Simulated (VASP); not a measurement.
# SrY4 in VASP: notebook

The runs below take SrY4 through single point, with PBE.

All numbers are computed with VASP 6.6.1; they aren't measurements. Logs are shortened: lines on timing, memory, paths and dates and some standing lists are left out, and cuts for length are marked.

## Step 1: The cell of the first run

The cell holds a disordered packing, 20 atoms: a = 8.885 Å, b = 9.605 Å, c = 8.895 Å, α = 86.75°, β = 90.58°, γ = 88.76°.

## Step 2: Single point, PBE

File INCAR:

```
  ALGO = Normal
  EDIFF = 1E-6
  ENCUT = 400
  GGA = PE
  GGA_COMPAT = False
  ISIF = 2
  ISMEAR = -1
  ISYM = -1
  LASPH = True
  LCHARG = False
  LREAL = Auto
  LWAVE = False
  NBANDS = 124
  NELM = 120
  PREC = Accurate
  SIGMA = 0.206
```

File KPOINTS:

```
explicit points
1
Reciprocal
  0.25000000   0.25000000   0.25000000 1
```

File POSCAR:

```
SrY4
1.0
    8.8840720000      0.1002130000     -0.0465070000
    0.1002130000      9.6010150000      0.2621380000
   -0.0465070000      0.2621380000      8.8911790000
Y Sr
16 4
Direct
    0.0757309193      0.9481487485      0.2130382485
    0.5732873673      0.5184549426      0.9104688066
    0.8679174831      0.3869459941      0.7193847958
    0.7765940362      0.1715528364      0.9684167354
    0.9581644131      0.7430174737      0.5030348886
    0.7733143203      0.0925708318      0.4419958474
    0.7385750810      0.9091412022      0.8289712146
    0.9709790482      0.6908715397      0.9240562628
    0.5082366806      0.2451613509      0.2341715825
    0.3076544464      0.6030464327      0.1736801947
    0.1657649267      0.2663355302      0.4084939203
    0.7065795749      0.8067705493      0.1557553479
    0.1326236458      0.2588018785      0.0339159881
    0.1068143399      0.0790429261      0.7347370309
    0.6133753192      0.6103150328      0.5169759246
    0.8420687584      0.3982434721      0.2495678407
    0.3549492610      0.9413023709      0.4711231777
    0.3019241560      0.5907215675      0.7259750385
    0.4929184010      0.2150738879      0.6980618788
    0.3919031301      0.9828468671      0.0461577398
```

Potentials or basis: VASP PAW PBE potentials, release 64 (Y_sv, Sr_sv).

Started as:

```console
$ cat potpaw_PBE.64/Y_sv/POTCAR potpaw_PBE.64/Sr_sv/POTCAR > POTCAR
$ mpirun -np 1 vasp_std > vasp.out
```

OUTCAR:

```text
EDIFF = 1E-6
   ENCUT = 400
   GGA = PE
   ISIF = 2
   ISMEAR = -1
   ISYM = -1
   LASPH = True
   LREAL = Auto
   NELM = 120
   PREC = Accurate

 ion  position               nearest neighbor table
   1  0.076  0.948  0.213-  20 3.21   5 3.35  13 3.35  17 3.36  12 3.62   6 3.68  11 3.70   8 3.79
                            10 3.90   4 3.94
   2  0.573  0.518  0.910-  18 2.95   3 3.40  10 3.46  15 3.58  19 3.64   4 3.76  12 3.82   9 3.84
                            16 3.93   8 3.94   7 4.09
   3  0.868  0.387  0.719-   4 3.07   2 3.40  15 3.50  14 3.60   8 3.65  19 3.76  13 3.77   5 3.93
                             6 3.95  11 4.05  16 4.18  18 4.36
   4  0.777  0.172  0.968-   7 2.90   3 3.07  13 3.34  16 3.46   9 3.46  19 3.47  14 3.73   2 3.76
                            12 3.86   1 3.94  20 3.95   6 4.24
   5  0.958  0.743  0.503-  15 3.34   1 3.35   6 3.72   8 3.75  12 3.81  18 3.84   7 3.91   3 3.93
                            17 4.05  14 4.16  16 4.25
   6  0.773  0.093  0.442-   9 3.25  16 3.38  19 3.62   1 3.68   5 3.72   7 3.80  12 3.90  11 3.90
                            14 3.92   3 3.95  17 4.03   4 4.24
   7  0.739  0.909  0.829-   4 2.90   8 2.99  12 3.03  20 3.73  19 3.75  14 3.77   6 3.80   5 3.91
                             2 4.09  15 4.26  17 4.63
   8  0.971  0.691  0.924-   7 2.99  12 3.35  18 3.58   3 3.65   5 3.75  10 3.76   1 3.79   2 3.94
                            16 4.11  14 4.21
   9  0.508  0.245  0.234-   6 3.25  20 3.28  16 3.34  11 3.44   4 3.46  13 3.76  17 3.79   2 3.84
                            10 3.85  19 4.12
  10  0.308  0.603  0.174-   2 3.46   8 3.76   9 3.85  20 3.85   1 3.90  13 3.94  11 3.98  18 3.99
                            15 4.07  12 4.09  17 4.33
  11  0.166  0.266  0.408-  13 3.35  14 3.38  16 3.38   9 3.44  17 3.53   1 3.70  19 3.87   6 3.90
                            10 3.98   3 4.05  18 4.50
  12  0.707  0.807  0.156-   7 3.03  20 3.34   8 3.35   1 3.62  15 3.74   5 3.81   2 3.82   4 3.86
                             6 3.90  10 4.09  16 4.12  17 4.44
  13  0.133  0.259  0.034-  14 3.26   4 3.34  11 3.35   1 3.35  20 3.47  16 3.52   9 3.76   3 3.77
                            10 3.94  18 4.39  19 4.43
  14  0.107  0.079  0.735-  13 3.26  11 3.38  17 3.53   3 3.60  19 3.71   4 3.73   7 3.77  20 3.80
                             6 3.92   5 4.16   8 4.21
  15  0.613  0.610  0.517-   5 3.34  18 3.35   3 3.50   2 3.58  12 3.74  16 3.80  17 3.88  10 4.07
                            19 4.20   7 4.26
  16  0.842  0.398  0.250-   9 3.34  11 3.38   6 3.38   4 3.46  13 3.52  15 3.80   2 3.93   8 4.11
                            12 4.12   3 4.18   5 4.25
  17  0.355  0.941  0.471-   1 3.36  14 3.53  11 3.53  19 3.63   9 3.79  20 3.80  15 3.88  18 3.99
                             6 4.03   5 4.05  10 4.33  12 4.44   7 4.63
  18  0.302  0.591  0.726-   2 2.95  15 3.35   8 3.58   5 3.84  19 3.98  17 3.99  10 3.99   3 4.36
                            13 4.39  11 4.50  20 4.92
  19  0.493  0.215  0.698-   4 3.47   6 3.62  17 3.63   2 3.64  14 3.71   7 3.75   3 3.76  20 3.84
                            11 3.87  18 3.98   9 4.12  15 4.20  13 4.43
  20  0.392  0.983  0.046-   1 3.21   9 3.28  12 3.34  13 3.47   7 3.73  14 3.80  17 3.80  19 3.84
                            10 3.85   4 3.95  18 4.92

IMPORTANT INFORMATION: All symmetrisations will be switched off!
[... 109 lines left out ...]
     AMIX     =   0.40;   BMIX     =  1.00
     AMIX_MAG =   1.60;   BMIX_MAG =  1.00
  volume/ion in A,a.u.               =      37.88       255.65
  Fermi-wavevector in a.u.,A,eV,Ry     =   1.077460  2.036105 15.795286  1.160921
  Thomas-Fermi vector in A             =   2.213373
   LORBIT       =      0    0 simple, 1 ext, 2 COOP (PROOUT), +10 PAW based schemes
   GGA     = PE    functional components
   LHFCALC =     F    Hartree Fock is set to
   AEXX    =    0.0000 exact exchange contribution
   IVDW    =     0    specifies the selected vdW correction
   LEPSILON=     F    determine dielectric tensor
   LRPA    =     F    only Hartree local field effects (RPA)
 non-spin polarized calculation
  energy-cutoff  :      400.00
  volume of cell :      757.66
 maximum number of plane-waves:     13774
 NGX is ok and might be reduce to    60
   NGX = 29   NGY = 31   NGZ = 29

 number of electron     216.0000012 magnetization

 Free energy of the ion-electron system (eV)
  ---------------------------------------------------
  ext. energy  EPLUGINS =         0.00000000
  ---------------------------------------------------
  free energy    TOTEN  =      -103.04546904 eV

  energy without entropy =      -98.46586402  energy(sigma->0) =     -100.75566653

 E-fermi :   2.3644     XC(G=0):  -8.7551

 val. band max:        2.3117958818   @ k =   0.2500   0.2500   0.2500
 cond. band min:       2.3867921169   @ k =   0.2500   0.2500   0.2500
 fundamental gap:      0.0749962351
 Fermi energy:         2.3643762636

 k-point     1 :       0.2500    0.2500    0.2500
  band No.  band energies     occupation
      1     -41.0737      2.00000
      2     -40.8253      2.00000
      3     -40.7955      2.00000
      4     -40.6516      2.00000
      5     -40.6401      2.00000
      6     -40.6208      2.00000
[... 112 lines left out ...]
    119       2.9658      0.10239
    120       2.9992      0.08772
 [bands above 120 left out]

------------------------ aborting loop because EDIFF is reached ----------------------------------------

  FORCE on cell =-STRESS in cart. coord.  units (eV):
  Direction    XX          YY          ZZ          XY          YZ          ZX
  --------------------------------------------------------------------------------------
  -------------------------------------------------------------------------------------
  Total        7.9021363     -4.5705726     -0.8801452     -4.2318194     -2.0429037     -0.4220784
  in kB       16.7101654     -9.6651109     -1.8611894     -8.9487703     -4.3200037     -0.8925435
  external PRESSURE =       1.7279550 kB  Pullay stress =       0.0000000 kB

 VOLUME and BASIS-vectors are now :
 -----------------------------------------------------------------------------
  energy-cutoff  :      400.00
  volume of cell :      757.66
      direct lattice vectors                 reciprocal lattice vectors
     8.884072000  0.100213000 -0.046507000     0.112577710 -0.001192095  0.000624006
     0.100213000  9.601015000  0.262138000    -0.001192095  0.104252188 -0.003079895
    -0.046507000  0.262138000  8.891179000     0.000624006 -0.003079895  0.112565092

 POSITION                                       TOTAL-FORCE (eV/Angst)
 -----------------------------------------------------------------------------------
      0.75791      9.16662      2.13919        -1.489492     -0.052311     -0.628776
      5.10274      5.27381      8.20439         1.849684     -0.086798      1.480228
      7.71596      3.99063      6.45725         0.855257      0.378383     -1.057486
      6.87147      1.97876      8.61922         0.197058      0.131432      1.637103
      8.56347      7.36161      4.62278         0.066416     -0.048551      0.161695
      6.85890      1.08213      3.91817         1.047036     -0.807694      0.154296
[... 12 lines left out ...]
      4.36821      2.29731      6.24005        -0.304459      0.596960     -0.156006
      3.57804      9.48770      0.64981         0.240388     -0.758615     -1.002438
 -----------------------------------------------------------------------------------
    total drift:                                0.001610      0.002234     -0.002105

  FREE ENERGIE OF THE ION-ELECTRON SYSTEM (eV)
  ---------------------------------------------------
  free  energy   TOTEN  =      -103.0454690445 eV

  energy  without entropy=      -98.4658640176  energy(sigma->0) =     -100.75566653
```

OSZICAR:

```text
N       E                     dE             d eps       ncg     rms          rms(c)
DAV:   1     0.141508803059E+04    0.14151E+04   -0.92402E+04   248   0.135E+03
DAV:   2     0.705718583976E+02   -0.13445E+04   -0.13133E+04   256   0.387E+02
DAV:   3    -0.809761142690E+02   -0.15155E+03   -0.14607E+03   376   0.787E+01
[... 43 lines left out ...]
DAV:  47    -0.103045464749E+03   -0.15225E-05   -0.15220E-05   136   0.649E-05    0.242E-02
DAV:  48    -0.103045466048E+03   -0.12995E-05   -0.12980E-05   136   0.588E-05    0.246E-02
DAV:  49    -0.103045467169E+03   -0.11213E-05   -0.11236E-05   136   0.591E-05    0.249E-02
DAV:  50    -0.103045468249E+03   -0.10795E-05   -0.10802E-05   136   0.541E-05    0.253E-02
DAV:  51    -0.103045469045E+03   -0.79562E-06   -0.81315E-06   136   0.184E-04
   1 F= -.10304547E+03 E0= -.10075567E+03  d E =-.457961E+01
```

Wall time 5.8 min (1 thread of Intel Xeon Platinum 8488C (Sapphire Rapids), shared host); peak memory 0.54 GiB.

What came out:

```
Free energy   : -103.0455 eV
Pressure      : 0.2 GPa
Largest force : 2.445 eV/Å
```

Forces in eV/Å, atoms in the order of the input:
```
Y   -1.489 -0.052 -0.629
Y    1.850 -0.087  1.480
Y    0.855  0.378 -1.057
Y    0.197  0.131  1.637
Y    0.066 -0.049  0.162
Y    1.047 -0.808  0.154
Y   -0.599 -0.733 -2.254
Y    0.627 -0.752  0.356
Y   -0.478  1.245  0.019
Y   -0.339 -0.224  0.651
Y   -0.230  0.429  0.123
Y    0.104 -0.508  1.761
Y    0.540  1.583 -0.195
Y   -1.391 -0.760  0.088
Y    0.298 -0.225 -0.590
Y    0.104  1.293 -0.199
Sr   0.813 -0.866  0.187
Sr  -1.910  0.165 -0.534
Sr  -0.304  0.597 -0.156
Sr   0.240 -0.759 -1.002
```

Stress tensor (GPa, compression positive):
```
 1.67 -0.89 -0.09
-0.89 -0.97 -0.43
-0.09 -0.43 -0.19
```

Levels at points of the mesh, in eV from the Fermi level:
| k point | band 106 | band 107 | band 108 | band 109 | band 110 | band 111 |
| --- | --- | --- | --- | --- | --- | --- |
| (0.25, 0.25, 0.25) | -0.12 | -0.11 | -0.05 | 0.02 | 0.08 | 0.12 |

Caveat: the highest band is partly filled, so the run has too few bands; the atoms stand as in a frame of molecular dynamics.

## Step 3: Single point, PBE

File INCAR:

```
SYSTEM = SrY4
PREC = Accurate ; ENCUT = 400
EDIFF = 1E-6 ; ISMEAR = -1
SIGMA = 0.206 ; LREAL = Auto
LASPH = .TRUE. ; NELM = 120
ALGO = Normal ; ISIF = 2
LWAVE = .FALSE. ; LCHARG = .FALSE.
GGA = PE ; ISYM = -1
NBANDS = 124 ; GGA_COMPAT = .FALSE.
```

KPOINTS is that of step 2.

File POSCAR:

```
SrY4
1.0
    8.8840720000      0.1002130000     -0.0465070000
    0.1002130000      9.6010150000      0.2621380000
   -0.0465070000      0.2621380000      8.8911790000
Y Sr
16 4
Direct
    0.0076428791      0.9552472479      0.2167863052
    0.5995656853      0.5377225196      0.9166040292
    0.8977007510      0.3776341449      0.6971199331
    0.7813123501      0.2051829680      0.9734055788
    0.9645970694      0.7546074486      0.5155200709
    0.7783560278      0.1147728362      0.4512809473
    0.7260046885      0.9421759177      0.8109574882
    0.9974472432      0.6921317079      0.9449484998
    0.4688302202      0.2453738935      0.1805983284
    0.3277485587      0.5839058340      0.1887618835
    0.1916852004      0.2509938218      0.3733194085
    0.7027951777      0.7720594867      0.2099545815
    0.1241719194      0.2317084479      0.0192115437
    0.0739824666      0.0393737654      0.7221993104
    0.5476115242      0.6427202175      0.4910686622
    0.8062999206      0.4053936557      0.2547844901
    0.3435763498      0.9203017239      0.4262202630
    0.2657530373      0.6052046215      0.7210417479
    0.4748304616      0.2350270952      0.7062545257
    0.4089102087      0.9704256141      0.0382737495
```

Potentials or basis: VASP PAW PBE potentials, release 64 (Y_sv, Sr_sv).

Started as:

```console
$ cat potpaw_PBE.64/Y_sv/POTCAR potpaw_PBE.64/Sr_sv/POTCAR > POTCAR
$ mpirun -np 1 vasp_std > vasp.out
```

It took 5.9 min on 1 thread of Intel Xeon Platinum 8488C (Sapphire Rapids), shared host; peak memory 0.54 GiB.

Results (log left out):

```yaml
Free_energy: -103.0613 eV
Pressure: 0.4 GPa
Largest_force: 2.034 eV/Å
```

Forces on the atoms (eV/Å):
```
Y    0.045  0.351 -1.039
Y    0.933  0.232  0.276
Y    0.337  0.725 -0.832
Y   -0.512 -0.448  0.890
Y   -0.922 -0.356  0.342
Y   -0.083 -0.980  0.059
Y    0.178 -1.650 -0.630
Y   -0.847 -0.130  0.464
Y    1.234  1.200  0.059
Y   -0.660  0.103  0.118
Y   -1.464  0.529  1.252
Y    0.170  0.027 -0.510
Y    0.493  1.447 -0.414
Y   -0.061 -0.097 -0.163
Y    1.510 -1.225  0.596
Y    0.494  1.295  0.064
Sr   0.326  0.299  0.533
Sr  -0.153 -0.393  0.092
Sr  -0.403  0.493 -0.331
Sr  -0.617 -1.422 -0.825
```

Stress tensor (GPa, compression positive):
```
 1.20 -0.35 -0.70
-0.35 -0.26 -0.30
-0.70 -0.30  0.26
```

Levels at points of the mesh, in eV from the Fermi level:
```tsv
k point	band 104	band 105	band 106	band 107	band 108	band 109	band 110	band 111	band 112	band 113
(0.25, 0.25, 0.25)	-0.26	-0.21	-0.16	-0.11	-0.04	0.04	0.12	0.18	0.25	0.30
```

Caveat: the highest band is partly filled, so the run has too few bands; the atoms stand as in a frame of molecular dynamics.
